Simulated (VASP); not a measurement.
Output of a VASP run:

### OSZICAR
```
...
DAV:  10    -0.274774412017E+02   -0.43306E-06   -0.33846E-06  3967   0.156E-02
   2 F= -.10775608E+02 E0= -.10775877E+02  d E =0.180191E+00  mag=     0.0000
       N       E                     dE             d eps       ncg     rms          rms(c)
DAV:   1    -0.292850249078E+02   -0.18076E+01   -0.31867E+01  5034   0.694E+01    0.170E+01
DAV:   2    -0.299587490808E+02   -0.67372E+00   -0.33974E+01  5036   0.655E+01    0.158E+01
DAV:   3    -0.268061243800E+02    0.31526E+01   -0.16276E+01  5074   0.418E+01    0.345E+00
DAV:   4    -0.267635399265E+02    0.42584E-01   -0.58830E-01  4866   0.486E+00    0.155E+00
DAV:   5    -0.267458959152E+02    0.17644E-01   -0.31353E-02  5417   0.166E+00    0.963E-01
DAV:   6    -0.267421664597E+02    0.37295E-02   -0.11072E-02  5374   0.666E-01    0.880E-02
DAV:   7    -0.267421689477E+02   -0.24880E-05   -0.40251E-04  4940   0.157E-01    0.392E-02
DAV:   8    -0.267421725193E+02   -0.35717E-05   -0.20860E-05  5421   0.327E-02    0.205E-02
DAV:   9    -0.267421703017E+02    0.22176E-05   -0.21933E-06  4055   0.145E-02    0.373E-03
DAV:  10    -0.267421700159E+02    0.28579E-06   -0.36514E-07  2476   0.474E-03
   3 F= -.10976417E+02 E0= -.10976539E+02  d E =-.206167E-01  mag=     0.0000
       N       E                     dE             d eps       ncg     rms          rms(c)
DAV:   1    -0.267347880635E+02    0.73822E-02   -0.22207E-03  4988   0.600E-01    0.136E-01
DAV:   2    -0.267348409758E+02   -0.52912E-04   -0.23988E-03  5111   0.564E-01    0.128E-01
DAV:   3    -0.267346167945E+02    0.22418E-03   -0.71499E-04  5108   0.315E-01    0.169E-02
DAV:   4    -0.267346129206E+02    0.38739E-05   -0.31445E-05  4874   0.288E-02    0.645E-03
DAV:   5    -0.267346124143E+02    0.50624E-06   -0.14037E-06  3068   0.122E-02
   4 F= -.10976431E+02 E0= -.10976552E+02  d E =-.206312E-01  mag=     0.0000
       N       E                     dE             d eps       ncg     rms          rms(c)
DAV:   1    -0.267385709212E+02   -0.39580E-02   -0.39840E-01  5110   0.527E+00    0.992E-01
DAV:   2    -0.267289563494E+02    0.96146E-02   -0.67133E-02  5220   0.283E+00    0.747E-01
DAV:   3    -0.267236883178E+02    0.52680E-02   -0.25519E-02  5202   0.190E+00    0.283E-01
DAV:   4    -0.267223280622E+02    0.13603E-02   -0.33081E-03  5368   0.472E-01    0.569E-02
DAV:   5    -0.267222833580E+02    0.44704E-04   -0.22261E-04  5129   0.126E-01    0.270E-02
DAV:   6    -0.267222691135E+02    0.14245E-04   -0.13775E-05  5286   0.334E-02    0.147E-02
DAV:   7    -0.267222663584E+02    0.27551E-05   -0.33101E-06  4130   0.171E-02    0.296E-03
DAV:   8    -0.267222663735E+02   -0.15045E-07   -0.19744E-07  2417   0.459E-03
   5 F= -.10978857E+02 E0= -.10978942E+02  d E =-.242560E-02  mag=    -0.0000
       N       E                     dE             d eps       ncg     rms          rms(c)
DAV:   1    -0.267195388438E+02    0.27275E-02   -0.26034E-02  5110   0.135E+00    0.254E-01
DAV:   2    -0.267189258910E+02    0.61295E-03   -0.44390E-03  5318   0.735E-01    0.193E-01
DAV:   3    -0.267185707533E+02    0.35514E-03   -0.16727E-03  5216   0.485E-01    0.722E-02
DAV:   4    -0.267184784959E+02    0.92257E-04   -0.21763E-04  5284   0.120E-01    0.145E-02
DAV:   5    -0.267184743815E+02    0.41144E-05   -0.15073E-05  5041   0.331E-02    0.685E-03
DAV:   6    -0.267184727021E+02    0.16794E-05   -0.78735E-07  2556   0.856E-03    0.372E-03
DAV:   7    -0.267184721541E+02    0.54797E-06   -0.30443E-07  2411   0.496E-03
   6 F= -.10978952E+02 E0= -.10979015E+02  d E =-.252070E-02  mag=     0.0000
```

### OUTCAR
```
------------------------ aborting loop because EDIFF is reached ----------------------------------------
  FORCE on cell =-STRESS in cart. coord.  units (eV):
  Direction    XX          YY          ZZ          XY          YZ          ZX
  --------------------------------------------------------------------------------------
  Total       15.7529357     15.7529436     15.7448707      0.0000000      0.0000000      0.0000000
  in kB      450.3835478    450.3837750    450.1529650      0.0000000      0.0000000      0.0000000
  external PRESSURE =       0.3067626 kB  Pullay stress =     450.0000000 kB
  volume of cell :       56.04
      direct lattice vectors                 reciprocal lattice vectors
     1.891920405 -3.276903092  0.000000000     0.264281731 -0.152583090  0.000000000
     1.891920405  3.276903092 -0.000000000     0.264281731  0.152583090 -0.000000000
     0.000000000  0.000000000  4.519528294    -0.000000000  0.000000000  0.221262029
 POSITION                                       TOTAL-FORCE (eV/Angst)
 -----------------------------------------------------------------------------------
      0.00000      0.00000      2.25976        -0.000000      0.000000      0.000000
      0.00000     -0.00000      0.00000        -0.000000      0.000000      0.000000
      1.89192      1.09230      1.12988        -0.000000     -0.000000     -0.000000
      1.89192     -1.09230      3.38965         0.000000     -0.000000      0.000000
 -----------------------------------------------------------------------------------
    total drift:                                0.000000      0.000000      0.000000
  FREE ENERGIE OF THE ION-ELECTRON SYSTEM (eV)
  ---------------------------------------------------
  free  energy   TOTEN  =       -26.7184721541 eV

  energy  without entropy=      -26.7186624650  energy(sigma->0) =      -26.71853559
  enthalpy is  TOTEN    =       -10.9789517132 eV   P V=       15.7395204410

 total charge

# of ion       s       p       d       tot
------------------------------------------
    1        0.408   6.454   5.510  12.373
    2        0.408   6.454   5.510  12.373
    3        1.116   1.450   0.135   2.701
    4        1.116   1.450   0.135   2.701
--------------------------------------------------
tot          3.048  15.808  11.290  30.146

 magnetization (x)

# of ion       s       p       d       tot
------------------------------------------
    1       -0.000  -0.000  -0.000  -0.000
    2       -0.000  -0.000  -0.000  -0.000
    3       -0.000  -0.000  -0.000  -0.000
    4       -0.000  -0.000  -0.000  -0.000
--------------------------------------------------
tot         -0.000  -0.000  -0.000  -0.000

 reached required accuracy - stopping structural energy minimisation
```
(Selected blocks of OUTCAR.)

File POSCAR:
```
MnSb
1
    1.8895455269    -3.2727893901    -0.0000000000
    1.8895455269     3.2727893901    -0.0000000000
   -0.0000000000    -0.0000000000     4.4544451799
Mn Sb
2 2
Direct
  0.0000000000   0.0000000000   0.5000000000
  0.0000000000   0.0000000000   0.0000000000
  0.3333330000   0.6666670000   0.2500000000
  0.6666670000   0.3333330000   0.7500000000
```

### Question
Write an INCAR and KPOINTS that could have produced this output.

### Answer
Several could match; the one computed here: the input of the run itself, PBEsol GGA, plane waves, VASP's PBE PAW potentials (set 64).

**INCAR**
```
NELM = 100   ! most electronic steps
MAGMOM = 2*2.8 2*-0.1
ISIF = 3   ! ions, shape and volume
LASPH = .TRUE.
LCHARG = .FALSE.
PREC = Accurate
IBRION = 2
EDIFFG = -0.02
GGA = PS   ! PBEsol
SYSTEM = MnSb
ALGO = Normal   ! blocked Davidson
PSTRESS = 450
ENCUT = 500   ! plane-wave cut-off (eV)
LWAVE = .FALSE.
EDIFF = 1E-6   ! SCF stop (eV)
NSW = 40   ! most ionic steps
LORBIT = 10
LREAL = .FALSE.
ISPIN = 2   ! spin-polarised
LMAXMIX = 4   ! l cut-off of mixed one-centre charges
ISMEAR = 1   ! Methfessel-Paxton
SIGMA = 0.1   ! width (eV)
```

### KPOINTS
```
Automatic mesh
0
Gamma
9 9 7
0 0 0
```

POTCAR, in this order: Mn_pv Sb (PBE.64 set). Program: vasp_std.

The compound is MnSb in the NiAs type structure. This run relaxes it under an external pressure of 45 GPa. Symmetry was kept, so distortions that lower it aren't found.
